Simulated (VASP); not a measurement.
OSZICAR of a VASP run on ZnTe (zinc blende):

File OSZICAR:
```
       N       E                     dE             d eps       ncg     rms          rms(c)
DAV:   1     0.387903861126E+02    0.38790E+02   -0.75687E+03   520   0.125E+03
DAV:   2    -0.339322107858E+02   -0.72723E+02   -0.69775E+02   540   0.238E+02
DAV:   3    -0.379057456915E+02   -0.39735E+01   -0.39635E+01   665   0.599E+01
DAV:   4    -0.379514941834E+02   -0.45748E-01   -0.45742E-01   609   0.644E+00
DAV:   5    -0.379523307135E+02   -0.83653E-03   -0.83653E-03   653   0.690E-01    0.510E+00
DAV:   6    -0.353902009785E+02    0.25621E+01   -0.15862E+00   595   0.311E+01    0.470E+00
DAV:   7    -0.353264709426E+02    0.63730E-01   -0.36449E-01   520   0.111E+01    0.273E+00
DAV:   8    -0.353972698409E+02   -0.70799E-01   -0.18848E-01   520   0.383E+00    0.620E-01
DAV:   9    -0.354116973853E+02   -0.14428E-01   -0.10583E-01   520   0.298E+00    0.494E-01
DAV:  10    -0.354456297786E+02   -0.33932E-01   -0.10431E-02   530   0.136E+00    0.176E-01
DAV:  11    -0.354477322351E+02   -0.21025E-02   -0.20318E-03   530   0.581E-01    0.111E-01
DAV:  12    -0.354467072241E+02    0.10250E-02   -0.18114E-03   525   0.557E-01    0.439E-02
DAV:  13    -0.354483276811E+02   -0.16205E-02   -0.72000E-04   530   0.357E-01    0.109E-02
DAV:  14    -0.354483462527E+02   -0.18572E-04   -0.32381E-05   605   0.585E-02    0.887E-03
DAV:  15    -0.354483526389E+02   -0.63861E-05   -0.58711E-06   525   0.336E-02    0.615E-03
DAV:  16    -0.354483547759E+02   -0.21370E-05   -0.35308E-06   565   0.296E-02    0.396E-03
DAV:  17    -0.354483615485E+02   -0.67726E-05   -0.25480E-06   525   0.223E-02    0.238E-03
DAV:  18    -0.354483612960E+02    0.25246E-06   -0.34518E-08   275   0.241E-03
   1 F= -.35448361E+02 E0= -.35448361E+02  d E =-.354484E+02
       N       E                     dE             d eps       ncg     rms          rms(c)
DAV:   1    -0.354528162091E+02   -0.44547E-02   -0.59450E-02   620   0.496E+00    0.486E-01
DAV:   2    -0.354487888082E+02    0.40274E-02   -0.14023E-02   610   0.304E+00    0.174E-01
DAV:   3    -0.354484336010E+02    0.35521E-03   -0.29144E-04   530   0.164E-01    0.894E-02
DAV:   4    -0.354482535656E+02    0.18004E-03   -0.55069E-04   535   0.213E-01    0.365E-02
DAV:   5    -0.354483182599E+02   -0.64694E-04   -0.35377E-05   545   0.589E-02    0.369E-02
DAV:   6    -0.354483087472E+02    0.95127E-05   -0.54240E-06   615   0.212E-02    0.527E-02
DAV:   7    -0.354483685060E+02   -0.59759E-04   -0.82997E-05   530   0.853E-02    0.611E-03
DAV:   8    -0.354483712148E+02   -0.27088E-05   -0.76312E-06   610   0.196E-02    0.138E-02
DAV:   9    -0.354483711875E+02    0.27353E-07   -0.93004E-08   270   0.335E-03
   2 F= -.35448371E+02 E0= -.35448371E+02  d E =-.989144E-05
       N       E                     dE             d eps       ncg     rms          rms(c)
DAV:   1    -0.354498284980E+02   -0.14573E-02   -0.19771E-02   625   0.282E+00    0.282E-01
DAV:   2    -0.354486260235E+02    0.12025E-02   -0.47826E-03   605   0.181E+00    0.102E-01
DAV:   3    -0.354484771402E+02    0.14888E-03   -0.98689E-05   530   0.101E-01    0.517E-02
DAV:   4    -0.354484076359E+02    0.69504E-04   -0.17584E-04   540   0.122E-01    0.216E-02
DAV:   5    -0.354484206240E+02   -0.12988E-04   -0.10171E-05   545   0.311E-02    0.229E-02
DAV:   6    -0.354484196728E+02    0.95112E-06   -0.13909E-06   466   0.107E-02
   3 F= -.35448420E+02 E0= -.35448420E+02  d E =-.583768E-04
       N       E                     dE             d eps       ncg     rms          rms(c)
DAV:   1    -0.354490357638E+02   -0.61514E-03   -0.77932E-03   620   0.184E+00    0.178E-01
DAV:   2    -0.354484474803E+02    0.58828E-03   -0.19152E-03   610   0.113E+00    0.627E-02
DAV:   3    -0.354484071149E+02    0.40365E-04   -0.37256E-05   530   0.597E-02    0.325E-02
DAV:   4    -0.354483874684E+02    0.19646E-04   -0.71565E-05   535   0.777E-02    0.133E-02
DAV:   5    -0.354483947767E+02   -0.73083E-05   -0.42643E-06   550   0.202E-02    0.139E-02
DAV:   6    -0.354483943973E+02    0.37935E-06   -0.25564E-07   285   0.557E-03
   4 F= -.35448394E+02 E0= -.35448394E+02  d E =-.331013E-04
```

Task: Which electronic solver shows in the log?

Result: It is blocked Davidson (ALGO = Normal, or the opening steps of other solvers). The INCAR had ALGO = Normal.

Task: Can the final energy be trusted as converged?

Result: The calculation finished and met its thresholds. It stopped with EDIFF = 1E-6, NELM = 100, NSW = 60 and EDIFFG = -0.01 after 4 ionic steps (r2SCAN meta-GGA, plane waves, VASP's PBE PAW potentials (set 64)).

The compound is ZnTe in the zinc blende structure. This run relaxes it. Symmetry was kept, so distortions that lower it aren't found.
